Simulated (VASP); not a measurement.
Input:

```yaml
crystal:
  lattice:
    - [0.00000, 2.24475, 2.32753]
    - [2.35202, 0.00000, 2.32753]
    - [2.35202, 2.24475, 0.00000]
  atoms:
    - { symbol: Li, position: [0.25000, 0.25000, 0.25000] }
    - { symbol: Li, position: [0.75000, 0.75000, 0.75000] }
    - { symbol: O, position: [0.98505, 0.01495, 0.01495] }
```

Calculation: PBE GGA, VASP's PBE PAW potentials (set 64) (plane waves; VASP). Settings: 520 eV cut-off, 8×8×8 Γ-centred mesh, Gaussian smearing of 0.050 eV, potentials Li_sv O.

Task: Which forces act on the atoms, in eV/Å?

Result: 
```csv
atom,Fx,Fy,Fz
Li1,0.185,0.000,0.000
Li2,0.185,0.000,0.000
O3,-0.370,0.000,0.000
```

Task: Give the stress tensor in GPa (positive for a compressed cell).

Result: 
```
-2.81   0.00   0.00
 0.00   5.86   0.00
 0.00   0.00  -0.57
```
The pressure is its mean diagonal, 0.83 GPa.

The compound is Li2O in the antifluorite structure. The cell was not relaxed at this level, atoms are displaced from their ideal sites.
